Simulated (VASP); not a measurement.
VASP runs on LiBr (rock salt) share one base input (PBE GGA, plane waves, VASP's PBE PAW potentials (set 64)) and change the settings named in each case.

File KPOINTS:
```
K-points
0
Gamma
  8 8 8
```

**INCAR**
```
SYSTEM = LiBr
PREC = Accurate
ENCUT = 520
EDIFF = 1E-6
NELM = 100
ALGO = Normal
LREAL = .FALSE.
LASPH = .TRUE.
ISMEAR = 0
SIGMA = 0.05
GGA = PE
LMAXMIX = 4
LWAVE = .FALSE.
LCHARG = .FALSE.
ISIF = 2
```

POSCAR:
```
LiBr
1
    0.0000000000     2.7500000000     2.7500000000
    2.7500000000     0.0000000000     2.7500000000
    2.7500000000     2.7500000000     0.0000000000
Li Br
1 1
Direct
  0.0000000000   0.0000000000   0.0000000000
  0.5000000000   0.5000000000   0.5000000000
```

POTCAR, in this order: Li_sv Br (PBE.64 set). Program: vasp_std.

| change | pressure (GPa) | gap on the mesh (eV) | electronic steps |
|---|---|---|---|
| base run | 0.13 | 4.95 | 12 |
| EDIFF = 1E-2 | [?] | [?] | 7 |
| EDIFF = 1E-3 | 0.14 | 4.95 | 9 |
| EDIFF = 1E-4 | 0.15 | 4.95 | 9 |
| EDIFF = 1E-5 | 0.13 | 4.95 | 11 |
| EDIFF = 1E-8 | 0.12 | 4.95 | 16 |

Problem. Fill in the missing entries.

Solution. 
- EDIFF = 1E-2, pressure (GPa): -1.03
- EDIFF = 1E-2, gap on the mesh (eV): 4.90

Left out are runs that ran out of time, are held back, or changed the cell or the kind of run, fixed moments of cells without a moment, rows past the twelfth, gaps on odd meshes, pressures of charged cells and columns that move by less than the noise.

The compound is LiBr in the rock salt structure. The cell was not relaxed at this level.
